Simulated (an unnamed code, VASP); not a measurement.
# MoSO (2H-MoOS bilayer, AA): VASP beside the unnamed code, part 2 of 2

Wanted: the spread between two codes on one cell, functional and k mesh. Of the first pair: The structure shown is the start of the unnamed-code relaxation below; VASP solves that cell, so the two are compared at the walk's first step.

VASP 6.6.1 and the unnamed code.

So far: Set-up; the unnamed code: relaxation, PBE with D3(BJ); VASP: single point, PBE with D3(BJ), start cell, pair 1.

### Step 3. VASP: single point, PBE with D3(BJ), start cell, pair 1 (continued)

Level of this step: PBE with D3(BJ), no spin polarisation; plane waves and PAW (S, Mo_sv, O) (VASP).

Numbers of over 12 decimals in the logs are rounded to 6 here.

From OUTCAR (step 3):

```text
ion  position               nearest neighbor table
   1  0.333  0.667  0.410-   3 2.46   3 2.46   3 2.46
   2  0.333  0.667  0.530-   4 2.46   4 2.46   4 2.46
   3  0.000  0.000  0.446-   5 2.07   5 2.07   5 2.07   1 2.46   1 2.46   1 2.46
   4  0.000  0.000  0.566-   6 2.07   6 2.07   6 2.07   2 2.46   2 2.46   2 2.46
   5  0.333  0.667  0.470-   3 2.07   3 2.07   3 2.07
   6  0.333  0.667  0.590-   4 2.07   4 2.07   4 2.07

  LATTYP: Found a hexagonal cell.
 ALAT       =     3.0038520000
 C/A-ratio  =    16.1038666352

 Subroutine GETGRP returns: Found  6 space group operations
 (whereof  6 operations were pure point group operations)

The static configuration has the point symmetry C_3v.

 Found     19 irreducible k-points:

   k-points           NKPTS =     19   k-points in BZ     NKDIM =     19   number of bands    NBANDS=     32

   dimension x,y,z NGX =    24 NGY =   24 NGZ =  360
   dimension x,y,z NGXF=    48 NGYF=   48 NGZF=  720

   ENCUT  =  520.0 eV  38.22 Ry    6.18 a.u.   5.59  5.59 89.94*2*pi/ulx,y,z

   NELECT =      52.0000    total number of electrons

 k-points in reciprocal lattice and weights: Automatic mesh
   0.00000000  0.00000000  0.00000000       0.007
   0.08333333  0.00000000  0.00000000       0.042
   0.16666667  0.00000000  0.00000000       0.042
   0.25000000  0.00000000  0.00000000       0.042
   0.33333333  0.00000000  0.00000000       0.042
   0.41666667  0.00000000  0.00000000       0.042
   0.50000000  0.00000000  0.00000000       0.021
   0.08333333  0.08333333  0.00000000       0.042
   0.16666667  0.08333333  0.00000000       0.083
[...]
0.33333333  0.25000000  0.00000000       0.083
   0.33333333  0.33333333  0.00000000       0.014

 dipolmoment           0.000000      0.000000      0.114636 electrons x Angstroem

 average (electrostatic) potential at core
       1 -95.3386       2 -94.3228       3 -85.8258       4 -84.8556       5 -79.2906
       6 -78.2546

 E-fermi :  -2.1266

 k-point     1 :       0.0000    0.0000    0.0000
  band No.  band energies     occupation
    ...
     22      -4.9190      2.00000
     23      -3.9183      2.00000
     24      -3.9183      2.00000
     25      -3.0562      2.00000
     26      -2.0732      0.51220
     27      -0.9575      0.00000
     28      -0.9575      0.00000
     29      -0.8011      0.00000
     30      -0.8011      0.00000
     31       0.0615      0.00000
    ...

 k-point     2 :       0.0833    0.0000    0.0000
  band No.  band energies     occupation
    ...
     22      -5.0095      2.00000
     23      -4.1579      2.00000
     24      -4.0100      2.00000
     25      -3.1802      2.00000
     26      -2.2109      1.68783
     27      -1.1742      0.00000
     28      -1.0231      0.00000
     29      -0.8753      0.00000
     30      -0.6500      0.00000
     31      -0.1508      0.00000
    ...

 k-point     3 :       0.1667    0.0000    0.0000
  band No.  band energies     occupation
    ...
     22      -5.1735      2.00000
     23      -4.6763      2.00000
     24      -4.1762      2.00000
     25      -3.6109      2.00000
     26      -2.6443      1.99994
     27      -1.6210      0.00008
     28      -1.1916      0.00000
     29      -0.8369      0.00000
     30      -0.4670      0.00000
     31      -0.2778      0.00000
    ...

 Edisp (eV)   -1.63785

  Total      -2.94066    -2.94066    -5.58995     0.00000    -0.00000    -0.00000
  in kB     -12.46405   -12.46405   -23.69309     0.00000    -0.00000    -0.00000
  external pressure =      -16.21 kB  Pullay stress =        0.00 kB

  energy-cutoff  :      520.00
  volume of cell :      378.00
      direct lattice vectors                 reciprocal lattice vectors
     3.003852000  0.000000000  0.000000000     0.332905882  0.192203311  0.000000000
    -1.501926000  2.601412000  0.000000000     0.000000000  0.384406622  0.000000000
     0.000000000  0.000000000 48.373632000     0.000000000  0.000000000  0.020672419

 POSITION                                       TOTAL-FORCE (eV/Angst)
 -----------------------------------------------------------------------------------
     -0.00000      1.73427     19.85000         0.000000      0.000000      1.884589
     -0.00000      1.73427     25.66182         0.000000      0.000000      2.023367
      0.00000      0.00000     21.58903         0.000000     -0.000000     -2.192945
      0.00000      0.00000     27.40085        -0.000000      0.000000     -2.072533
     -0.00000      1.73427     22.71182         0.000000      0.000000      0.157778
     -0.00000      1.73427     28.52363        -0.000000     -0.000000      0.199744
 -----------------------------------------------------------------------------------
    total drift:                               -0.000001     -0.002203     -0.000105

  FREE ENERGIE OF THE ION-ELECTRON SYSTEM (eV)
  ---------------------------------------------------
  free  energy   TOTEN  =       -49.2438349866 eV

  energy  without entropy=      -49.2383032215  energy(sigma->0) =      -49.24106910

 vacuum level on the upper side and lower side of the slab         4.338         1.683

 total charge
# of ion       s       p       d       tot
------------------------------------------
    1        1.373   2.303   0.000   3.676
    2        1.378   2.298   0.000   3.676
    3        2.280   6.227   3.826  12.333
    4        2.282   6.228   3.816  12.326
    5        1.579   3.398   0.000   4.977
    6        1.578   3.391   0.000   4.969
--------------------------------------------------
tot         10.470  23.845   7.642  41.957

[... 3 further parts left out ...]
```

This run has no spin polarisation, so a moment on Mo, if there is one, isn't seen.

### Step 4. Differences

Known differences besides the potentials themselves: the unnamed code cuts the interaction across the vacuum, VASP repeats the sheet with a dipole correction (LDIPOL); the cutoff is 420 eV in the unnamed code and 520 eV in VASP. Total energies have different zeros and are not compared.

Forces (eV/Å; atoms numbered as in POSCAR):

```tsv
atom	unnamed code x, y, z	VASP x, y, z
S1	0.000, 0.000, 1.880	0.000, 0.000, 1.885
S2	0.000, 0.000, 2.019	0.000, 0.000, 2.023
Mo3	0.000, 0.000, -2.135	0.000, 0.000, -2.193
Mo4	0.000, 0.000, -2.021	0.000, 0.000, -2.073
O5	0.000, 0.000, 0.104	0.000, 0.000, 0.158
O6	0.000, 0.000, 0.154	0.000, 0.000, 0.200
```

The forces differ by 25 meV/Å r.m.s., which is 2.6 % of the r.m.s. force of 0.967 eV/Å (both taken over all components). Where the cell holds vacuum, a pressure given here is an average over it and none of the material.

### Step 5. The unnamed code: relaxation, PBE with D3(BJ)

This run makes the geometry at which the two programs are then compared.

The structure compared here is the end of the unnamed-code relaxation.

This is the run of step 2 again, met here at its other cell.

### Step 6. VASP: single point, PBE with D3(BJ), relaxed cell, pair 2

The same cell, functional, mesh and smearing now go to VASP, with its own data sets.

INCAR

```
SYSTEM = MoSO
PREC = Accurate
ENCUT = 520
EDIFF = 1E-06
NELM = 120
ISMEAR = -1
SIGMA = 0.05
LREAL = .FALSE.
ALGO = Normal
GGA = PE
IVDW = 12
NBANDS = 32
LASPH = .TRUE.
LORBIT = 11
LWAVE = .FALSE.
LCHARG = .FALSE.
ISIF = 2
LDIPOL = .TRUE.
IDIPOL = 3
DIPOL = 0.5 0.5 0.502
LVHAR = .TRUE.
GGA_COMPAT = .FALSE.
NELMDL = -8
KPAR = 2
```

POSCAR

```
MoSO
1.0
    2.9806977036      0.0000000000      0.0000000000
   -1.4903488518      2.5813599323      0.0000000000
    0.0000000000      0.0000000000     48.3736317870
S Mo O
2 2 2
Direct
    0.3333333333      0.6666666667      0.4100106274
    0.3333333333      0.6666666667      0.5334256390
    1.0000000000      0.0000000000      0.4437069884
    1.0000000000      0.0000000000      0.5671309920
    0.3333333333      0.6666666667      0.4675405335
    0.3333333333      0.6666666667      0.5909244966
```

KPOINTS

```
Automatic mesh
0
Gamma
12 12 1
0 0 0
```

The projector-augmented-wave data sets are S, Mo_sv and O (PBE family, release 64).

Run with:

```bash
$ mpirun -np 2 vasp_std
```

The log of the run:

```text
[... set-up lines as in an earlier step ...]
 entering main loop
       N       E                     dE             d eps       ncg     rms          rms(c)
DAV:   1     0.472479374176E+03    0.47248E+03   -0.26579E+04  1600   0.129E+03
DAV:   2    -0.783522905075E+01   -0.48031E+03   -0.47050E+03  1728   0.319E+02
DAV:   3    -0.532572137304E+02   -0.45422E+02   -0.44922E+02  1472   0.974E+01
DAV:   4    -0.544020705392E+02   -0.11449E+01   -0.11384E+01  1584   0.158E+01
[...]
DAV:  29    -0.478632452256E+02   -0.16979E-05   -0.50334E-08   864   0.109E-03    0.291E-04
DAV:  30    -0.478632466527E+02   -0.14271E-05   -0.37672E-08   872   0.717E-04    0.136E-04
DAV:  31    -0.478632473204E+02   -0.66773E-06   -0.15696E-08   824   0.320E-04
   1 F= -.49508946E+02 E0= -.49507157E+02  d E =-.357865E-02
```

Parts of OUTCAR (step 6):

```text
 Edisp (eV)   -1.64570

  Total       0.12738     0.12738     0.01454     0.00000     0.00000     0.00000
  in kB       0.54833     0.54833     0.06258     0.00000     0.00000     0.00000
  external pressure =        0.39 kB  Pullay stress =        0.00 kB

 POSITION                                       TOTAL-FORCE (eV/Angst)
 -----------------------------------------------------------------------------------
     -0.00000      1.72091     19.83370        -0.000000      0.000000      0.011933
     -0.00000      1.72091     25.80374         0.000000      0.000000      0.010758
      0.00000      0.00000     21.46372         0.000000      0.000000     -0.067075
      0.00000      0.00000     27.43419        -0.000000      0.000000     -0.059960
     -0.00000      1.72091     22.61663         0.000000      0.000000      0.054808
     -0.00000      1.72091     28.58516        -0.000000     -0.000000      0.049537
 -----------------------------------------------------------------------------------
    total drift:                                0.000001     -0.000000     -0.000230

  FREE ENERGIE OF THE ION-ELECTRON SYSTEM (eV)
  ---------------------------------------------------
  free  energy   TOTEN  =       -49.5089459143 eV

  energy  without entropy=      -49.5053672650  energy(sigma->0) =      -49.50715659

[... 1 part as in an earlier step ...]

[... 2 further parts left out ...]
[key lines of the parts left out:]
E-fermi :  -2.1533
```

### Step 7. Differences

Forces (eV/Å; atoms numbered as in POSCAR):

```tsv
atom	unnamed code x, y, z	VASP x, y, z
S1	0.000, 0.000, 0.000	0.000, 0.000, 0.012
S2	0.000, 0.000, 0.000	0.000, 0.000, 0.011
Mo3	0.000, 0.000, -0.001	0.000, 0.000, -0.067
Mo4	0.000, 0.000, -0.001	0.000, 0.000, -0.060
O5	0.000, 0.000, 0.000	0.000, 0.000, 0.055
O6	0.000, 0.000, 0.001	0.000, 0.000, 0.050
```

The forces differ by 27 meV/Å r.m.s., where the r.m.s. force is 0.000 eV/Å in the unnamed code and 0.028 eV/Å in VASP: the atoms lie near their places of rest in the unnamed code, so a percentage would say little (all taken over all components). Where the cell holds vacuum, a pressure given here is an average over it and none of the material.

### Step 8. Summary of results

| Item | Value |
| --- | --- |
| r.m.s. force difference (single point, PBE with D3(BJ), start cell, pair 1) | 2.6 % of the r.m.s. force |
| r.m.s. force difference (single point, PBE with D3(BJ), relaxed cell, pair 2) | 27 meV/Å |

**Reading.** The r.m.s. force difference is 27 meV/Å (single point, PBE with D3(BJ), relaxed cell, pair 2), beyond the 12 meV/Å picked in this series as the mark of a large difference. What causes the difference of the single point, PBE with D3(BJ), relaxed cell, pair 2 pair stays open here. How closely two codes agree says nothing of how well the functional describes the real material.

[Lines on the potential files, build, host, timing and source positions are cut from VASP's logs without a mark.]

[Logs are printed without paths, hosts, clocks, repeated set-up lines and the standing remarks that a program may print on its own settings, such as how far it seeks lower states.]

[Hosts, paths, dates, database ids (printed as entryN), source tags and the programs' standing remarks are cut or masked in the printed files.]

[VASP runs that did not converge can be left out without a line of their own.]
